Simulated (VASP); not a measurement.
# TePd (F-43m) in VASP: further runs

The runs below take TePd through single point, with PBE, LDA, PBEsol+D3(BJ).

Everything below comes from runs of VASP 6.6.1. Logs are shortened: lines on timing, memory, paths and dates and some standing lists are left out, and cuts for length are marked.

## (1) The cell of the first run

Symmetry: F-43m, No. 216, cubic system. Conventional cell: a = 6.665 Å, b = 6.665 Å, c = 6.665 Å, α = 90.00°, β = 90.00°, γ = 90.00°. Pd (site symmetry -43m) has 4 Te at 2.89 Å within 3.8 Å. Within 3.8 Å of Te (site symmetry -43m) lie 4 Pd at 2.89 Å.

## (2) Single point, PBE

The input, INCAR:

```
SYSTEM = TePd
  ALGO = Normal
  EDIFF = 1E-6
  ENCUT = 500
  GGA = PE
  GGA_COMPAT = .False.
  ISIF = 2
  ISMEAR = -1
  LASPH = .True.
  LCHARG = .True.
  LELF = .True.
  LREAL = .False.
  LVHAR = .True.
  LWAVE = .False.
  NBANDS = 15
  NELM = 120
  PREC = Accurate
  SIGMA = 0.05
```

The input, KPOINTS:

```
k-points
0
Gamma
  7 7 7
  0 0 0
```

The input, POSCAR:

```
TePd
1.0
    0.0000000000      3.3325240954      3.3325240954
    3.3325240954      0.0000000000      3.3325240954
    3.3325240954      3.3325240954      0.0000000000
Pd Te
1 1
Direct
    0.0000000000      0.0000000000      0.0000000000
    0.2500000000      0.2500000000      0.2500000000
```

Potentials or basis: VASP PAW PBE potentials, release 64 (Pd, Te).

On the command line:

```console
$ cat potpaw_PBE.64/Pd/POTCAR potpaw_PBE.64/Te/POTCAR > POTCAR
$ mpirun -np 1 vasp_std > vasp.out
```

OUTCAR:

```text
SYSTEM = TePd
   EDIFF = 1E-6
   ENCUT = 500
   GGA = PE
   ISIF = 2
   ISMEAR = -1
   LASPH = .True.
   LREAL = .False.
   NELM = 120
   PREC = Accurate

 ion  position               nearest neighbor table
   1  0.000  0.000  0.000-   2 2.89   2 2.89   2 2.89   2 2.89
   2  0.250  0.250  0.250-   1 2.89   1 2.89   1 2.89   1 2.89

  LATTYP: Found a face centered cubic cell.
 ALAT       =     6.6650481908

  Lattice vectors:

 A1 = (   0.0000000000,   3.3325240954,   3.3325240954)
 A2 = (   3.3325240954,   0.0000000000,   3.3325240954)
 A3 = (   3.3325240954,   3.3325240954,   0.0000000000)

Analysis of symmetry for initial positions (statically):
=====================================================================
 Subroutine PRICEL returns:
 Original cell was already a primitive cell.

 Routine SETGRP: Setting up the symmetry group for a
 face centered cubic supercell.

 Subroutine GETGRP returns: Found 24 space group operations
 (whereof 24 operations were pure point group operations)
 out of a pool of 48 trial point group operations.

The static configuration has the point symmetry T_d .

Analysis of symmetry for dynamics (positions and initial velocities):
=====================================================================
 Subroutine PRICEL returns:
 Original cell was already a primitive cell.

 Routine SETGRP: Setting up the symmetry group for a
 face centered cubic supercell.

 Subroutine GETGRP returns: Found 24 space group operations
 (whereof 24 operations were pure point group operations)
 out of a pool of 48 trial point group operations.

The dynamic configuration has the point symmetry T_d .

 Subroutine INISYM returns: Found 24 space group operations
 (whereof 24 operations are pure point group operations),
 and found     1 'primitive' translations

----------------------------------------------------------------------------------------

                                     Primitive cell

  volume of cell :      74.0201

  direct lattice vectors                    reciprocal lattice vectors
     0.000000000  3.332524095  3.332524095    -0.150036425  0.150036425  0.150036425
     3.332524095  0.000000000  3.332524095     0.150036425 -0.150036425  0.150036425
     3.332524095  3.332524095  0.000000000     0.150036425  0.150036425 -0.150036425

  length of vectors
     4.712900773  4.712900773  4.712900773     0.259870710  0.259870710  0.259870710

  position of ions in fractional coordinates (direct lattice)
     0.000000000  0.000000000  0.000000000
     0.250000000  0.250000000  0.250000000

  ion indices of the primitive-cell ions
   primitive index   ion index
                 1           1
                 2           2

----------------------------------------------------------------------------------------

 KPOINTS: k-points

Automatic generation of k-mesh.
 Grid dimensions read from file:
 generate k-points for:    7    7    7

 Generating k-lattice:

  Cartesian coordinates                     Fractional coordinates (reciprocal lattice)
    -0.021433775  0.021433775  0.021433775     0.142857143  0.000000000  0.000000000
     0.021433775 -0.021433775  0.021433775     0.000000000  0.142857143  0.000000000
     0.021433775  0.021433775 -0.021433775     0.000000000  0.000000000  0.142857143

  Length of vectors
     0.037124387  0.037124387  0.037124387

  Shift w.r.t. Gamma in fractional coordinates (k-lattice)
     0.000000000  0.000000000  0.000000000

 Subroutine IBZKPT returns following result:
 ===========================================

 Found     20 irreducible k-points:

 Following reciprocal coordinates:
            Coordinates               Weight
  0.000000  0.000000  0.000000      1.000000
  0.142857  0.000000  0.000000      8.000000
  0.285714  0.000000  0.000000      8.000000
  0.428571  0.000000  0.000000      8.000000
  0.142857  0.142857  0.000000      6.000000
  0.285714  0.142857  0.000000     24.000000
[... 12 lines left out ...]
 -0.428571  0.428571  0.142857     24.000000
 -0.285714  0.428571  0.142857     24.000000
   k-points           NKPTS =     20   k-points in BZ     NKDIM =     20   number of bands    NBANDS=     15
   number of dos      NEDOS =    301   number of ions     NIONS =      2
   total plane-waves  NPLWV =  46656
   dimension x,y,z NGX =    36 NGY =   36 NGZ =   36
   dimension x,y,z NGXF=    72 NGYF=   72 NGZF=   72
   ions per type =               1   1
   NGX,Y,Z   is equivalent  to a cutoff of  12.70, 12.70, 12.70 a.u.
   NGXF,Y,Z  is equivalent  to a cutoff of  25.40, 25.40, 25.40 a.u.
 SYSTEM =  TePd
   PREC   = accura    normal or accurate (medium, high low for compatibility)
   ISTART =      0    job   : 0-new  1-cont  2-samecut
   ICHARG =      2    charge: 1-file 2-atom 10-const
   ISPIN  =      1    spin polarized calculation?
   LNONCOLLINEAR =      F non collinear calculations
   LSORBIT =      F    spin-orbit coupling
   LASPH  =      T    aspherical Exc in radial PAW
   ENCUT  =  500.0 eV  36.75 Ry    6.06 a.u.   8.59  8.59  8.59*2*pi/ulx,y,z
   NELM   =    120;   NELMIN=  2; NELMDL= -5     # of ELM steps
   EDIFF  = 0.1E-05   stopping-criterion for ELM
   LREAL  =      F    real-space projection
   EDIFFG = 0.1E-04   stopping-criterion for IOM
   NSW    =      0    number of steps for IOM
   IBRION =     -1    ionic relax: 0-MD 1-quasi-New 2-CG
   NFREE  =      0    steps in history (QN), initial steepest desc. (CG)
   ISIF   =      2    stress and relaxation
   ISYM   =      2    0-nonsym 1-usesym 2-fastsym
   POTIM  = 0.5000    time-step for ionic-motion
   TEBEG  =    0.0;   TEEND  =   0.0 temperature during run
   PSTRESS=    0.0 pullay stress
   NELECT =      16.0000    total number of electrons
   NUPDOWN=      -1.0000    fix difference up-down
   EMIN   =  10.00;   EMAX   =-10.00  energy-range for DOS
   EFERMI =   0.00;   METHOD = LEGACY
   ISMEAR =    -1;   SIGMA  =   0.05  broadening in eV -4-tet -1-fermi 0-gaus
   EFERMI_NEDOS =   21; number of points for ismear=-14 and -15
   IALGO  =     38    algorithm
   IMIX   =      4    mixing-type and parameters
     AMIX     =   0.40;   BMIX     =  1.00
     AMIX_MAG =   1.60;   BMIX_MAG =  1.00
  volume/ion in A,a.u.               =      37.01       249.76
  Fermi-wavevector in a.u.,A,eV,Ry     =   0.982498  1.856651 13.133727  0.965302
  Thomas-Fermi vector in A             =   2.113585
   LORBIT       =      0    0 simple, 1 ext, 2 COOP (PROOUT), +10 PAW based schemes
   GGA     = PE    functional components
   LHFCALC =     F    Hartree Fock is set to
   AEXX    =    0.0000 exact exchange contribution
   IVDW    =     0    specifies the selected vdW correction
   LEPSILON=     F    determine dielectric tensor
   LRPA    =     F    only Hartree local field effects (RPA)
 non-spin polarized calculation
  energy-cutoff  :      500.00
  volume of cell :       74.02
 maximum number of plane-waves:      1899
   NGX = 17   NGY = 17   NGZ = 17

 number of electron      16.0000001 magnetization

 Free energy of the ion-electron system (eV)
  ---------------------------------------------------
  ext. energy  EPLUGINS =         0.00000000
  ---------------------------------------------------
  free energy    TOTEN  =        -7.95138893 eV

  energy without entropy =       -7.92741588  energy(sigma->0) =       -7.93940240

 E-fermi :   2.5616     XC(G=0):  -8.2315

 val. band max:        2.5571215747   @ k =  -0.2857   0.1429   0.0000
 cond. band min:       2.6000733661   @ k =  -0.4286   0.2857   0.1429
 fundamental gap:      0.0429517914
 Fermi energy:         2.5615610327

 k-point     1 :       0.0000    0.0000    0.0000
  band No.  band energies     occupation
      1      -8.2676      2.00000
      2      -0.4156      2.00000
      3      -0.4156      2.00000
      4      -0.4156      2.00000
      5       0.8353      2.00000
      6       0.8353      2.00000
      7       3.8454      0.00000
      8       3.8454      0.00000
      9       3.8454      0.00000
     10       4.5169      0.00000
     11       8.4740      0.00000
     12       8.4740      0.00000
     13       8.4740      0.00000
     14      11.3514      0.00000
     15      12.7317      0.00000

 k-point     2 :       0.1429    0.0000    0.0000
  band No.  band energies     occupation
      1      -8.2053      2.00000
      2      -0.4844      2.00000
      3      -0.3804      2.00000
      4      -0.3804      2.00000
      5       0.8287      2.00000
      6       0.8287      2.00000
      7       2.9098      0.00189
      8       3.6848      0.00000
      9       3.6848      0.00000
     10       5.3033      0.00000
     11       8.2978      0.00000
     12       8.7014      0.00000
     13       8.7014      0.00000
     14      11.9971      0.00000
     15      12.0034      0.00000

 k-point     3 :       0.2857    0.0000    0.0000
  band No.  band energies     occupation
      1      -8.0584      2.00000
      2      -0.6049      2.00000
      3      -0.3050      2.00000
      4      -0.3050      2.00000
      5       0.8321      2.00000
      6       0.8321      2.00000
      7       1.7972      2.00000
      8       3.3457      0.00000
      9       3.3457      0.00000
     10       5.7735      0.00000
     11       8.8557      0.00000
     12       8.9973      0.00000
     13       8.9973      0.00000
     14      11.6672      0.00000
     15      11.9787      0.00000
[... 271 lines left out ...]
 k-point    19 :      -0.4286    0.4286    0.1429
  band No.  band energies     occupation
      1      -7.8163      2.00000
      2      -0.7395      2.00000
      3      -0.1131      2.00000
      4       0.0542      2.00000
      5       0.8491      2.00000
      6       0.8949      2.00000
      7       1.2077      2.00000
      8       1.7566      2.00000
      9       2.1706      1.99920
     10       7.2819      0.00000
     11       7.3821      0.00000
     12       9.7054      0.00000
     13      11.1229      0.00000
     14      12.1302      0.00000
     15      13.8647      0.00000

 k-point    20 :      -0.2857    0.4286    0.1429
  band No.  band energies     occupation
      1      -7.8052      2.00000
      2      -0.5219      2.00000
      3      -0.2961      2.00000
      4       0.0587      2.00000
      5       0.7378      2.00000
      6       0.9219      2.00000
      7       1.1667      2.00000
      8       1.5908      2.00000
      9       2.2409      1.99673
     10       7.4835      0.00000
     11       8.2112      0.00000
     12       9.3899      0.00000
     13      10.1498      0.00000
     14      12.0943      0.00000
     15      13.2942      0.00000

------------------------ aborting loop because EDIFF is reached ----------------------------------------

  FORCE on cell =-STRESS in cart. coord.  units (eV):
  Direction    XX          YY          ZZ          XY          YZ          ZX
  --------------------------------------------------------------------------------------
  -------------------------------------------------------------------------------------
  Total       -4.2602865     -4.2602865     -4.2602865      0.0000000      0.0000000      0.0000000
  in kB      -92.2145599    -92.2145599    -92.2145599      0.0000000      0.0000000      0.0000000
  external PRESSURE =     -92.2145599 kB  Pullay stress =       0.0000000 kB

 VOLUME and BASIS-vectors are now :
 -----------------------------------------------------------------------------
  energy-cutoff  :      500.00
  volume of cell :       74.02
      direct lattice vectors                 reciprocal lattice vectors
     0.000000000  3.332524095  3.332524095    -0.150036425  0.150036425  0.150036425
     3.332524095  0.000000000  3.332524095     0.150036425 -0.150036425  0.150036425
     3.332524095  3.332524095  0.000000000     0.150036425  0.150036425 -0.150036425

 POSITION                                       TOTAL-FORCE (eV/Angst)
 -----------------------------------------------------------------------------------
      0.00000      0.00000      0.00000        -0.000000     -0.000000     -0.000000
      1.66626      1.66626      1.66626         0.000000      0.000000      0.000000
 -----------------------------------------------------------------------------------
    total drift:                                0.000000      0.000000      0.000000

  FREE ENERGIE OF THE ION-ELECTRON SYSTEM (eV)
  ---------------------------------------------------
  free  energy   TOTEN  =        -7.9513889253 eV

  energy  without entropy=       -7.9274158821  energy(sigma->0) =       -7.93940240
```

Wall time 25 s (1 thread of Intel Xeon 8481C, shared host); peak memory 0.21 GiB.

What came out:

- Free energy: -7.9514 eV
- Pressure: -9.2 GPa
- Band gap on the k mesh: zero (bands 8 and 9 overlap by 1.85 eV)

Caveat: the cell stands under tension; spin-orbit coupling is left out, which moves the levels of the heavy elements.

(Part 1 of 2 ends here.)

The gap in the log of VASP goes by the Fermi energy; the results here count the filled bands.